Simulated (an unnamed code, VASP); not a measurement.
# Cross-check of MoS2 between VASP and the unnamed code, part 2 of 2

One calculation is typed for both programs; each brings its own data sets. How far apart do they land? The cell is taken from a series of runs on this material, whose earlier steps may have relaxed, scaled, displaced or heated it; both programs get it as it stands.

VASP 6.6.1 and the unnamed code.

So far: The structure; VASP: zone-centre phonons, PBEsol with D3(BJ).

**3. The unnamed code: zone-centre phonons, PBEsol with D3(BJ)**

Level of this step: the unnamed code beside VASP: Kohn-Sham DFT, plane waves, PBEsol with D3(BJ) (unnamed code).

The unnamed code runs on its PAW soft_1 files.

The same cell, functional and mesh now go to the unnamed code, which takes its cutoff from its data sets.

The input, input.yaml:

```yaml
crystal:
  lattice:
    - [3.1129309124, 0.0, 0.0]
    - [-1.5564654562, 2.6958772504, 0.0]
    - [0.0, 0.0, 42.37995604]
  atoms:
    - { symbol: Mo, position: [0.3333333333, 0.6666666667, 0.2291641103] }
    - { symbol: S, position: [0.6666666667, 0.3333333333, 0.1922561716] }
    - { symbol: S, position: [0.6666666667, 0.3333333333, 0.266063494] }
    - { symbol: Mo, position: [0.6666666667, 0.3333333333, 0.3675802557] }
    - { symbol: S, position: [0.3333333333, 0.6666666667, 0.330680872] }
    - { symbol: S, position: [0.3333333333, 0.6666666667, 0.4044881944] }
  periodic: [true, true, false]
kpoints:
  mp_grid: { grid: [9, 9, 1] }
hamiltonian:
  xc: pbesol
  dispersion: d3bj
  pseudopotentials: { kind: paw, paw: { folder: soft_1 }, xc_functional: pbe }
scf:
  occupations: { method: fixed }
output:
  eigenvalues: true
phonons:
  method: dfpt
```

On the command line:

```sh
dft run input.yaml --threads 8 --pin off --max-ram 20480MiB --backend cpu --events-out ev --progress --plain --runs-dir out
```

Numbers of over 12 decimals in the logs are rounded to 6 here.

Output:

```text
Warning: crystal.symmetry: narrowed to the stabiliser of the run's FFT grids — unitary ops 12 → 6. A phonons.method: dfpt run fills in the rows of the dynamical matrix that it does not solve by its symmetry operations, which is exact only for operations that map its FFT grids onto themselves: filled in by any other, the frequencies could depend on the order in which like atoms are typed, or, by more than the grids' own error, on where the crystal sits among the grids' points. Excluded: 6 operations. The run can therefore solve more perturbations, solve them on more k-points, or both, and cost more. [rest of the remark cut]
Engine: dft, aarch64-unknown-linux-gnu
Pseudopotentials: kind: paw
Pseudopotential: Mo, paw, valence charge 14, recommended cutoff 420 eV (normal), soft_1/Mo.paw
Pseudopotential: S, paw, valence charge 6, recommended cutoff 420 eV (normal), soft_1/S.paw
Functional definition: PBEsol
  exchange = pbesol_x
  correlation = pbesol_c
Crystal: 6 atoms, lattice volume = 355.656 Å³
Basis set: ecut = 420 eV, 6909 PW (Γ), exchange–correlation on 48×48×576 points (8 copies of the dense FFT grid, shifted against one another)
Bands: 32, of which v1, the nominal top of the filled ones, is band 26 counted from 1 (25 counted from 0)
Symmetry: 12 space group operations
k-points: 25 of 81 (irreducible under 2 space group operations, time reversal used)
Non-local potential: Mo, projectors of the file, l = 0: 3, l = 1: 2, l = 2: 2, l = 3: 1
Non-local potential: S, projectors of the file, l = 0: 2, l = 1: 2, l = 2: 1
PAW form: soft (Blöchl's): semilocal exchange-correlation on the pseudo side does not see the compensation charge
PAW frozen core: Mo, regenerated for the run's functional, and the local potential with it (the file was generated under x = pbe(κ = 0.804, μ = 0.219515), c = pbe(β = 0.066725))
PAW frozen core: S, regenerated for the run's functional, and the local potential with it (the file was generated under x = pbe(κ = 0.804, μ = 0.219515), c = pbe(β = 0.066725))
PAW one-centre angular grid: Mo, 590 points (default); XC on 64 Gauss nodes
PAW one-centre angular grid: S, 110 points (default); XC on 64 Gauss nodes
Initial density: superposition of atomic densities (neutral atoms: chi_scale 0, normalization atom)
Initial wavefunctions: pseudopotential atomic-orbital guess
Functional: x = pbesol(κ = 0.804, μ = 0.123457), c = pbesol(β = 0.046)
SCF iter   1: F=—  HF=-13344.991238 eV  |F-HF|=—  |Δ(HF+E_count)|=         —  Δρ=4.64e-2  dr2=1.09e1  ethr=3.10e-3  ⟨swp⟩=7.4  Hψ=5135  notcnv=0  defer=66
preconditioner: auto → Resta (q_TF=auto, 1.980 Å⁻¹)  ε∞=2.8  [insulator: Δε(μ)=1.177 eV  Ē_g=8.784 eV  n_scr=26 (ndim 8)  ℏωp=11.8 eV  f_vac=0.697  ε∞_Penn≈2.8  vacuum switching on, ρ_ref=5.6e-3 e/Å³]
SCF iter   2: F=—  HF=-13343.330594 eV  |F-HF|=—  |Δ(HF+E_count)|=    1.66e0  Δρ=2.69e-2  dr2=7.57e0  ethr=3.10e-3  ⟨swp⟩=4.8  Hψ=2581  notcnv=0  defer=79
SCF iter   3: F=—  HF=-13342.371116 eV  |F-HF|=—  |Δ(HF+E_count)|=   9.59e-1  Δρ=1.19e-2  dr2=4.32e-1  ethr=3.10e-3  ⟨swp⟩=5.0  Hψ=2421  notcnv=0  defer=79
SCF iter   4: F=—  HF=-13342.260514 eV  |F-HF|=—  |Δ(HF+E_count)|=   1.11e-1  Δρ=2.78e-3  dr2=2.61e-2  ethr=8.30e-4  ⟨swp⟩=3.5  Hψ=1805  notcnv=0  defer=89
SCF iter   5: F=—  HF=-13342.260262 eV  |F-HF|=—  |Δ(HF+E_count)|=   2.52e-4  Δρ=6.15e-4  dr2=1.73e-3  ethr=5.01e-5  ⟨swp⟩=3.4  Hψ=1920  notcnv=0  defer=100
SCF iter   6: F=—  HF=-13342.260697 eV  |F-HF|=—  |Δ(HF+E_count)|=   4.36e-4  Δρ=3.35e-4  dr2=3.82e-3  ethr=3.33e-6  ⟨swp⟩=4.0  Hψ=1798  notcnv=0  defer=100
SCF iter   7: F=—  HF=-13342.260417 eV  |F-HF|=—  |Δ(HF+E_count)|=   2.81e-4  Δρ=1.01e-4  dr2=1.27e-4  ethr=3.33e-6  ⟨swp⟩=3.2  Hψ=1324  notcnv=0  defer=99
SCF iter   8: F=—  HF=-13342.260417 eV  |F-HF|=—  |Δ(HF+E_count)|=   3.95e-7  Δρ=4.92e-5  dr2=1.74e-5  ethr=2.44e-7  ⟨swp⟩=3.9  Hψ=1755  notcnv=0  defer=97
SCF iter   9: F=—  HF=-13342.260422 eV  |F-HF|=—  |Δ(HF+E_count)|=   4.53e-6  Δρ=1.70e-5  dr2=1.75e-6  ethr=3.35e-8  ⟨swp⟩=3.4  Hψ=1757  notcnv=0  defer=95
SCF iter  10: F=—  HF=-13342.260417 eV  |F-HF|=—  |Δ(HF+E_count)|=   5.11e-6  Δρ=3.36e-6  dr2=5.73e-8  ethr=3.36e-9  ⟨swp⟩=3.6  Hψ=1788  notcnv=0  defer=93
SCF iter  11: F=—  HF=-13342.260417 eV  |F-HF|=—  |Δ(HF+E_count)|=   4.21e-9  Δρ=9.11e-7  dr2=5.13e-9  ethr=1.10e-10  ⟨swp⟩=3.9  Hψ=2085  notcnv=0  defer=93
SCF iter  12: F=—  HF=-13342.260417 eV  |F-HF|=—  |Δ(HF+E_count)|=   3.04e-9  Δρ=1.91e-7  dr2=2.22e-10  ethr=9.87e-12  ⟨swp⟩=3.0  Hψ=1465  notcnv=0  defer=93
SCF iter  13: F=-13342.260417 eV  HF=-13342.260417 eV  |F-HF|=1.33e-10  |Δ(HF+E_count)|=  4.91e-11  Δρ=6.87e-8  dr2=3.65e-11  ethr=1.00e-12  ⟨swp⟩=28.0  Hψ=9192  notcnv=0
SCF 1 converged in 13 iterations: F = -13342.260417 eV  dr2 = 3.65e-11
  greatest PAW one-centre occupation: 0.999 electrons in one spin orbital (limit 2), on the Mo atom at site 3 (counted from 0), in its partial waves of l = 0
DFPT response loops at Γ: preconditioner auto → none (the input reference at scf.mixing.eps_inf says where Resta's filter doesn't serve); β = 0.50; Broyden in place of MSR1
SCF converged after 13 iterations
Free energy (F): -13342.260417 eV
Harris-Foulkes:  -13342.260417 eV  (|F-HF|=1.33e-10)
Internal energy: -13342.260417 eV  (E = F + TS)
E sigma→0 (E₀):  -13342.260417 eV
Fermi energy:    -5.304387 eV
--- Per-component energies (eV) ---
  E_band       = -1154.080205
  E_kinetic    = 1273.149409
  E_local      = -206105.694968  (includes V_loc(G=0)·N_el)
  E_nonlocal   = 438.483100
  E_hartree    = 102186.301478
  E_xc         = -705.392684
  E_vxc        = -772.643919  (∫ρ·V_xc dr)
  E_paw        = -8677.478030  (= ΣΔE_a)
  E_vpaw       = -359.977449  (= ΣTr[D̂ρ^β])
  E_aug_tail   = 0.000081  (compensation charges beyond the density's cutoff)
  E_ewald      = 98249.638188
  E_disp       = -1.933389  (pairwise vdW)
  E_core_change = 0.666397  (= ΣΔE_core)
  E_smearing   = -0.000000  (= −TS)
  E_closure    = -0.000000  (closes the sum)
  Σ components = -13342.260417   (vs F -13342.260417, Δ=0.00e0)
--- Band table (eV; the first three rows and the last of 25) ---
  k-point 0: bands = [... 22 lower, -7.3388, -7.2178, -6.3132, -5.3044, -3.0266, -3.0266, -2.9847, -2.9847, ... 2 higher]
  k-point 1: bands = [... 22 lower, -7.2085, -6.7816, -6.3306, -5.6465, -3.2326, -3.2056, -3.1965, -3.0731, ... 2 higher]
  k-point 2: bands = [... 22 lower, -7.4065, -6.9811, -6.6486, -6.5451, -3.8761, -3.4702, -3.4631, -3.2610, ... 2 higher]
  k-point 24: bands = [... 22 lower, -7.5031, -7.2643, -6.6589, -6.6030, -4.0898, -3.4843, -3.1390, -3.0273, ... 2 higher]
--- Phonons (Γ-DFPT): 12 representative perturbations + reference, on 25 of 81 k-points (Σ response iterations 57) ---
  ASR residual: 1.684e-4 → 0.000e0 eV/Å²; symmetrization residual: 1.109e-5 eV/Å²
  The last average, over the group as it would stand without the narrowing to the FFT grids, took up to 6.920e-6 eV/Å² of the zone centre's force constants
  pairwise dispersion correction: d3bj (s6 = 1.0, s8 = 2.9491, a1 = 0.4466, a2_bohr = 6.1742), with the weights of each atom's references fixed at the reference crystal's, and the forces and stress that the weights' published response gives there kept as a pressure on the atom's counted neighbours (hamiltonian.dispersion)
  ASR residual per site (eV/Å²): 1.55e-4 2.53e-6 8.27e-5 1.68e-4 8.52e-5 9.89e-6
  Γ frequencies (cm⁻¹): 0.00 0.00 0.00 31.95 31.95 53.91 288.63 288.63 291.08 291.08 390.27 390.27 390.69 390.69 409.59 414.72 476.16 477.81
  non-analytic LO–TO correction: not included (Born effective charges unavailable; polar crystals: no LO–TO splitting at Γ)
```

Wall time 72 s (8 threads of Arm Neoverse V1, shared host); peak memory 1.6 GiB.

The column dr2 measures how far the density is from self-consistency, as an energy; F and HF (Harris–Foulkes) agree once it is small.

**4. Differences**

Known differences besides the potentials themselves: fixed occupations in the unnamed code, narrow Gaussian smearing in VASP; the unnamed code cuts the interaction across the vacuum, VASP repeats the sheet without a dipole correction; the cutoff is 420 eV in the unnamed code and 500 eV in VASP; the unnamed code makes its cores anew for this functional, VASP keeps those of its PBE data sets; the unnamed code takes the dispersion share of the force constants at frozen C6 weights, VASP differentiates the full forces; VASP uses finite displacements, the unnamed code perturbation theory. Total energies have different zeros and are not compared.

Both answers:

| quantity | unnamed code | VASP | difference |
| --- | --- | --- | --- |
| optical mode 1 to 2 (cm⁻¹) | 31.9 | 32.2 | -0.2 |
| optical mode 3 (cm⁻¹) | 53.9 | 54.3 | -0.80 % |
| optical mode 4 to 5 (cm⁻¹) | 288.6 | 288.2 | +0.16 % |
| optical mode 6 to 7 (cm⁻¹) | 291.1 | 290.7 | +0.14 % |
| optical mode 8 to 9 (cm⁻¹) | 390.3 | 390.0 | +0.08 % |
| optical mode 10 to 11 (cm⁻¹) | 390.7 | 390.4 | +0.07 % |
| optical mode 12 (cm⁻¹) | 409.6 | 409.1 | +0.11 % |
| optical mode 13 (cm⁻¹) | 414.7 | 414.4 | +0.08 % |
| optical mode 14 (cm⁻¹) | 476.2 | 476.0 | +0.03 % |
| optical mode 15 (cm⁻¹) | 477.8 | 477.8 | +0.00 % |

Modes are paired by rising frequency, not by their patterns, so a pair may set unlike modes beside each other; they are those without the splitting of longitudinal modes. Where the cell holds vacuum, a pressure given here is an average over it and none of the material.

**5. Results**

| Quantity | Value |
| --- | --- |
| r.m.s. difference of the optical zone-centre modes, each program's sorted by frequency (zone-centre phonons, PBEsol with D3(BJ)) | 0.34 cm⁻¹ |
| difference in optical mode 3 (zone-centre phonons, PBEsol with D3(BJ)) | -0.8 % |

What this shows: The r.m.s. difference of the optical zone-centre modes, each program's sorted by frequency is 0.34 cm⁻¹ (zone-centre phonons, PBEsol with D3(BJ)). Among the rows given in per cent, the largest difference of the zone-centre phonons, PBEsol with D3(BJ) pair is in optical mode 3, -0.8 %. Such differences can come from data sets, numerical settings and the points named under the comparisons, not from the functional's error against experiment.

[Lines on the potential files, build, host, timing and source positions are cut from VASP's logs without a mark.]

[Logs are printed without paths, hosts, clocks, repeated set-up lines and the standing remarks that a program may print on its own settings, such as how far it seeks lower states.]

[Hosts, paths, dates, database ids (printed as entryN), source tags and the programs' standing remarks are cut or masked in the printed files.]

[VASP runs that did not converge can be left out without a line of their own.]
